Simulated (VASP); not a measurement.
Computed with HSE06 screened hybrid, VASP's PBE PAW potentials (set 64) (plane waves; VASP).

VASP ran on this input.

KPOINTS:
```
Regular mesh
0
gamma
 1 1 1
0 0 0
```

### POSCAR
```
MgZn35O36
10.5847750
  0.4659825738  -0.8071056216   0.0000000000
  0.4659825738   0.8071056216   0.0000000000
  0.0000000000   0.0000000000   1.0000000410
Zn O Mg
35 36 1
Cartesian
  0.1553095876  -0.0896949136   0.2507610597
  0.1552632494   0.0896218916   0.0005750749
  0.1553860870  -0.0896838574   0.7504865501
  0.1553425180   0.0903725643   0.5001259447
  0.3101077570   0.1796914726   0.2512190432
  0.3106741582   0.3588368292   0.0005495250
  0.3113418351   0.1790095039   0.7507615126
  0.3099439078   0.3584911561   0.5001279633
  0.4659690449   0.4483836337   0.2507925764
  0.4659694338   0.6277236339   0.0007483104
  0.4660763873   0.4482874440   0.7505416769
  0.4658901984   0.6277043761   0.5008269540
  0.3107095836  -0.3587352006   0.2506219064
  0.3106435207  -0.1793635889   0.0007258761
  0.3105750499  -0.3586757224   0.7505732221
  0.3110611486  -0.1795141931   0.5003271246
  0.4658855105  -0.0901247801   0.2513136523
  0.4661290755   0.0896939088   0.0012625099
  0.4659890152  -0.0887300129   0.7505879823
  0.6216978716   0.1795518360   0.2513763597
  0.6212848784   0.3586518890   0.0009012065
  0.6205864159   0.1788969376   0.7505826901
  0.6217400861   0.3581556419   0.5003985492
  0.4659735697  -0.6277126186   0.2506926466
  0.4660009788  -0.4483767257   0.0007704663
  0.4660494403  -0.6278575943   0.7505661101
  0.4659195984  -0.4483875470   0.5009960339
  0.6212652368  -0.3586713970   0.2506262202
  0.6213142699  -0.1793736401   0.0008166982
  0.6213963096  -0.3585865621   0.7504965478
  0.6203834013  -0.1791668367   0.5002210362
  0.7766361687  -0.0897506111   0.2508095459
  0.7766181990   0.0896960648   0.0008434890
  0.7765507858  -0.0896622717   0.7504999218
  0.7760848983   0.0902037817   0.5004312107
  0.1553191957  -0.0895877602   0.4403241197
  0.1552015695   0.0896932651   0.1902053999
  0.1552817635  -0.0897701216   0.9400367254
  0.1556317343   0.0897518845   0.6899995382
  0.3119013048   0.1787613608   0.4407803607
  0.3106168127   0.3588658659   0.1902300960
  0.3107403819   0.1793028498   0.9402103069
  0.3106633686   0.3585464510   0.6899629768
  0.4659414379   0.4481287219   0.4402728097
  0.4659311723   0.6277228716   0.1903038501
  0.4660940327   0.4484231535   0.9401005707
  0.4659970858   0.6277316625   0.6903334734
  0.3106399026  -0.3588332679   0.4401062621
  0.3106750318  -0.1794177342   0.1903275358
  0.3106405814  -0.3587670147   0.9402049795
  0.3108769166  -0.1791606654   0.6900755573
  0.4655907292  -0.0879907660   0.4409184250
  0.4659441246   0.0897405379   0.1912473948
  0.4659883929  -0.0896260852   0.9400690621
  0.4658898839   0.0897626828   0.6874694912
  0.6197068736   0.1784840004   0.4410100071
  0.6213530123   0.3586246979   0.1905057079
  0.6213290562   0.1793529223   0.9400714325
  0.6213209993   0.3585088747   0.6900669468
  0.4656310677  -0.6276602488   0.4401139161
  0.4659503072  -0.4483750418   0.1902559772
  0.4659256890  -0.6277199162   0.9401242642
  0.4660493692  -0.4483588740   0.6903147930
  0.6210099426  -0.3585039473   0.4400878795
  0.6211955726  -0.1792340593   0.1903658273
  0.6212348281  -0.3586802542   0.9399916901
  0.6210430054  -0.1791921653   0.6899814048
  0.7763788419  -0.0896537043   0.4402861615
  0.7765432144   0.0897090790   0.1904640542
  0.7766591412  -0.0897020062   0.9401832685
  0.7765036815   0.0897800310   0.6901498951
  0.4656506722   0.0897554244   0.4995440302
```

INCAR:
```
SYSTEM = MgZn35O36
PREC = Normal; ENCUT = 400; LREAL = Auto
LASPH = .TRUE.; ISYM = 0
EDIFF = 1E-5; NELM = 50; NELMIN = 4
ALGO = Normal; LMAXMIX = 4
ISMEAR = 0; SIGMA = 0.05
GGA = PE; LHFCALC = .TRUE.; AEXX = 0.25
HFSCREEN = 0.2; PRECFOCK = Fast
ISIF = 0
LWAVE = .FALSE.; LCHARG = .FALSE.
```

POTCAR, in this order: Zn O Mg (PBE.64 set). Program: vasp_gam. Read from the step before: WAVECAR.

What will the output report for the largest plane-wave count and FFT grid (NGX, NGY, NGZ)?

```json
{
  "largest_plane_wave_count": "8073",
  "FFT grid (NGX, NGY, NGZ)": "48 × 48 × 54"
}
```

The cell is a supercell with a defect, built from ZnO (wurtzite): Mg_Zn. The cell's shape comes from a PBE relaxation. The run is not spin-polarised, so no state with unpaired spins was tried.
